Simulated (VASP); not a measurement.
All values below come from LDA (Ceperley-Alder, Perdew-Zunger), VASP's LDA PAW potentials (set 64) (plane waves; VASP).

The input files of a VASP run:

KPOINTS:
```
Automatic mesh
0
Gamma
5 5 3
0 0 0
```

**POSCAR**
```
Na3Bi
1
    5.3116390000     0.0000000000     0.0000000000
   -2.6558200000     4.6000140000     0.0000000000
    0.0000000000     0.0000000000     9.4602930000
Na Bi
6 2
Direct
  0.3333330000   0.6666670000   0.9172900000
  0.6666670000   0.3333330000   0.0827100000
  0.6666670000   0.3333330000   0.4172900000
  0.3333330000   0.6666670000   0.5827100000
  0.0000000000   0.0000000000   0.2500000000
  0.0000000000   0.0000000000   0.7500000000
  0.6666670000   0.3333330000   0.7500000000
  0.3333330000   0.6666670000   0.2500000000
```

INCAR:
```
ALGO = Normal
EDIFF = 1E-6
ENCUT = 300
ISIF = 2
ISMEAR = -1
LASPH = .TRUE.
LCHARG = .FALSE.
LMAXMIX = 4
LREAL = .FALSE.
LWAVE = .FALSE.
NELM = 100
PREC = Accurate
SIGMA = 0.05
SYSTEM = Na3Bi
```

POTCAR, in this order: Na_pv Bi_d (LDA.64 set). Program: vasp_std.

The resulting files:

**OUTCAR**
```
 ion  position               nearest neighbor table
   1  0.333  0.667  0.917-   8 3.15
   2  0.667  0.333  0.083-   7 3.15
   3  0.667  0.333  0.417-   7 3.15
   4  0.333  0.667  0.583-   8 3.15
   5  0.000  0.000  0.250-   8 3.07   8 3.07   8 3.07
   6  0.000  0.000  0.750-   7 3.07   7 3.07   7 3.07
   7  0.667  0.333  0.750-   6 3.07   6 3.07   6 3.07   2 3.15   3 3.15
   8  0.333  0.667  0.250-   5 3.07   5 3.07   5 3.07   1 3.15   4 3.15
  LATTYP: Found a hexagonal cell.
 ALAT       =     5.3116390000
 C/A-ratio  =     1.7810496911
 Subroutine PRICEL returns:
 Original cell was already a primitive cell.
 Subroutine GETGRP returns: Found 24 space group operations
The static configuration has the point symmetry D_3d.
 The point group associated with its full space group is D_6h.
The dynamic configuration has the point symmetry D_3d.
 Subroutine INISYM returns: Found 24 space group operations
 Subroutine IBZKPT returns following result:
 Found     10 irreducible k-points:

 Following reciprocal coordinates:
            Coordinates               Weight
  0.000000  0.000000  0.000000      1.000000
  0.200000 -0.000000  0.000000      6.000000
  0.400000 -0.000000  0.000000      6.000000
  0.200000  0.200000  0.000000      6.000000
  0.400000  0.200000  0.000000      6.000000
  0.000000  0.000000  0.333333      2.000000
  0.200000 -0.000000  0.333333     12.000000
  0.400000 -0.000000  0.333333     12.000000
  0.200000  0.200000  0.333333     12.000000
  0.400000  0.200000  0.333333     12.000000
   k-points           NKPTS =     10   k-points in BZ     NKDIM =     10   number of bands    NBANDS=     43
   number of dos      NEDOS =    301   number of ions     NIONS =      8
   total plane-waves  NPLWV =  48600
   dimension x,y,z NGX =    30 NGY =   30 NGZ =   54
   dimension x,y,z NGXF=    60 NGYF=   60 NGZF=  108
   ions per type =               6   2
...
```

OSZICAR:
```
       N       E                     dE             d eps       ncg     rms          rms(c)
DAV:   1     0.642680413607E+03    0.64268E+03   -0.30733E+04   980   0.135E+03
DAV:   2     0.338551895709E+02   -0.60883E+03   -0.60206E+03   884   0.427E+02
DAV:   3    -0.204183175977E+02   -0.54274E+02   -0.53302E+02   961   0.158E+02
DAV:   4    -0.221858864785E+02   -0.17676E+01   -0.17646E+01   959   0.269E+01
DAV:   5    -0.222522299349E+02   -0.66343E-01   -0.66340E-01  1173   0.448E+00    0.347E+00
DAV:   6    -0.213990996948E+02    0.85313E+00   -0.12197E+00   927   0.563E+00    0.167E+00
DAV:   7    -0.212065673483E+02    0.19253E+00   -0.67951E-01   965   0.281E+00    0.609E-01
DAV:   8    -0.212008508680E+02    0.57165E-02   -0.74381E-02   993   0.234E+00    0.204E-01
DAV:   9    -0.211992372645E+02    0.16136E-02   -0.15187E-02   933   0.856E-01    0.101E-01
DAV:  10    -0.211991794927E+02    0.57772E-04   -0.11930E-03  1150   0.204E-01    0.183E-02
DAV:  11    -0.211992101470E+02   -0.30654E-04   -0.26980E-04   997   0.105E-01    0.153E-02
DAV:  12    -0.211991958492E+02    0.14298E-04   -0.51488E-05   962   0.536E-02    0.234E-03
DAV:  13    -0.211991957211E+02    0.12808E-06   -0.35613E-06   709   0.114E-02
   1 F= -.21199196E+02 E0= -.21196771E+02  d E =-.484865E-02
```

### OUTCAR
```
------------------------ aborting loop because EDIFF is reached ----------------------------------------
  FORCE on cell =-STRESS in cart. coord.  units (eV):
  Direction    XX          YY          ZZ          XY          YZ          ZX
  --------------------------------------------------------------------------------------
  Total       -0.3149529     -0.3149529     -0.4324601      0.0000000      0.0000000      0.0000000
  in kB       -2.1830513     -2.1830510     -2.9975352      0.0000002      0.0000000      0.0000000
  external PRESSURE =      -2.4545458 kB  Pullay stress =       0.0000000 kB
  volume of cell :      231.15
      direct lattice vectors                 reciprocal lattice vectors
     5.311639000  0.000000000  0.000000000     0.188265806  0.108695342  0.000000000
    -2.655820000  4.600014000  0.000000000     0.000000000  0.217390643  0.000000000
     0.000000000  0.000000000  9.460293000     0.000000000  0.000000000  0.105704971
  FREE ENERGIE OF THE ION-ELECTRON SYSTEM (eV)
  ---------------------------------------------------
  free  energy   TOTEN  =       -21.1991957211 eV

  energy  without entropy=      -21.1943470752  energy(sigma->0) =      -21.19677140
```
(Selected blocks of OUTCAR.)

At this cut-off the stress carries a Pulay error, which pulls relaxed volumes low.

The structure comes from a computed database's Na3Bi entry (P6_3/mmc); how it stands against other phases isn't given here. The cell was not relaxed at this level, and its volume differs by -5.9 % from the start's.
